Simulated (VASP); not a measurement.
OSZICAR of a VASP run on ZrSi (space group Cmcm):

**OSZICAR**
```
       N       E                     dE             d eps       ncg     rms          rms(c)
DAV:   1     0.206988492032E+03    0.20699E+03   -0.14266E+04  4208   0.126E+03
DAV:   2    -0.183371359276E+02   -0.22533E+03   -0.21876E+03  4996   0.361E+02
DAV:   3    -0.356828829321E+02   -0.17346E+02   -0.17006E+02  7488   0.743E+01
DAV:   4    -0.363652814791E+02   -0.68240E+00   -0.67899E+00  5384   0.152E+01
DAV:   5    -0.363938684546E+02   -0.28587E-01   -0.28576E-01  6416   0.253E+00    0.232E+01
DAV:   6    -0.347168483009E+02    0.16770E+01   -0.56752E+00  4840   0.138E+01    0.929E+00
DAV:   7    -0.346316708774E+02    0.85177E-01   -0.98338E-01  6664   0.533E+00    0.266E+00
DAV:   8    -0.346191957681E+02    0.12475E-01   -0.63538E-02  5076   0.164E+00    0.797E-01
DAV:   9    -0.346186078993E+02    0.58787E-03   -0.40878E-03  6268   0.527E-01    0.159E-01
DAV:  10    -0.346186456464E+02   -0.37747E-04   -0.43456E-04  6088   0.179E-01    0.473E-02
DAV:  11    -0.346186437529E+02    0.18935E-05   -0.49737E-05  5252   0.476E-02    0.179E-02
DAV:  12    -0.346186424424E+02    0.13106E-05   -0.95068E-06  4956   0.264E-02    0.435E-03
DAV:  13    -0.346186423662E+02    0.76206E-07   -0.60334E-07  3192   0.622E-03
   1 F= -.34618642E+02 E0= -.34618687E+02  d E =-.346186E+02
       N       E                     dE             d eps       ncg     rms          rms(c)
DAV:   1    -0.346201423209E+02   -0.14999E-02   -0.11948E-01  4264   0.324E+00    0.430E-01
DAV:   2    -0.346190593162E+02    0.10830E-02   -0.64586E-03  4996   0.703E-01    0.148E-01
DAV:   3    -0.346187532009E+02    0.30612E-03   -0.17176E-03  6264   0.316E-01    0.768E-02
DAV:   4    -0.346187742201E+02   -0.21019E-04   -0.25830E-04  5440   0.878E-02    0.187E-02
DAV:   5    -0.346187860513E+02   -0.11831E-04   -0.57335E-05  7408   0.489E-02    0.224E-02
DAV:   6    -0.346187916716E+02   -0.56204E-05   -0.45313E-06  4788   0.145E-02    0.857E-03
DAV:   7    -0.346187924937E+02   -0.82205E-06   -0.14997E-06  3212   0.810E-03
   2 F= -.34618792E+02 E0= -.34618866E+02  d E =-.150128E-03
       N       E                     dE             d eps       ncg     rms          rms(c)
DAV:   1    -0.346189596192E+02   -0.16795E-03   -0.11364E-02  4260   0.100E+00    0.132E-01
DAV:   2    -0.346188587940E+02    0.10083E-03   -0.62707E-04  4968   0.218E-01    0.459E-02
DAV:   3    -0.346188288484E+02    0.29946E-04   -0.16106E-04  6244   0.972E-02    0.236E-02
DAV:   4    -0.346188308284E+02   -0.19800E-05   -0.24238E-05  5144   0.268E-02    0.587E-03
DAV:   5    -0.346188318304E+02   -0.10020E-05   -0.46117E-06  4560   0.154E-02    0.631E-03
DAV:   6    -0.346188323708E+02   -0.54045E-06   -0.12860E-06  2956   0.644E-03
   3 F= -.34618832E+02 E0= -.34618897E+02  d E =-.190005E-03
       N       E                     dE             d eps       ncg     rms          rms(c)
DAV:   1    -0.346190524863E+02   -0.22066E-03   -0.46031E-02  4232   0.197E+00    0.143E-01
DAV:   2    -0.346189613851E+02    0.91101E-04   -0.15405E-03  4976   0.348E-01    0.459E-02
DAV:   3    -0.346189237803E+02    0.37605E-04   -0.22058E-04  6104   0.112E-01    0.294E-02
DAV:   4    -0.346189264132E+02   -0.26329E-05   -0.25683E-05  5568   0.276E-02    0.950E-03
DAV:   5    -0.346189278259E+02   -0.14127E-05   -0.73626E-06  6600   0.168E-02    0.665E-03
DAV:   6    -0.346189283825E+02   -0.55662E-06   -0.61307E-07  2780   0.600E-03
   4 F= -.34618928E+02 E0= -.34619013E+02  d E =-.960117E-04
```

Problem. Which electronic solver shows in the log?

Solution. It is blocked Davidson (ALGO = Normal, or the opening steps of other solvers). The INCAR had ALGO = Normal.

Problem. Can the final energy be trusted as converged?

Solution. The run converged. It stopped with EDIFF = 1E-6, NELM = 100, NSW = 60 and EDIFFG = -0.02 after 4 ionic steps (LDA (Ceperley-Alder, Perdew-Zunger), plane waves, VASP's LDA PAW potentials (set 64)).

The structure comes from a computed database's ZrSi entry (Cmcm); how it stands against other phases isn't given here. This run relaxes it. Symmetry was kept, so distortions that lower it aren't found. The start is the result of an earlier pass.
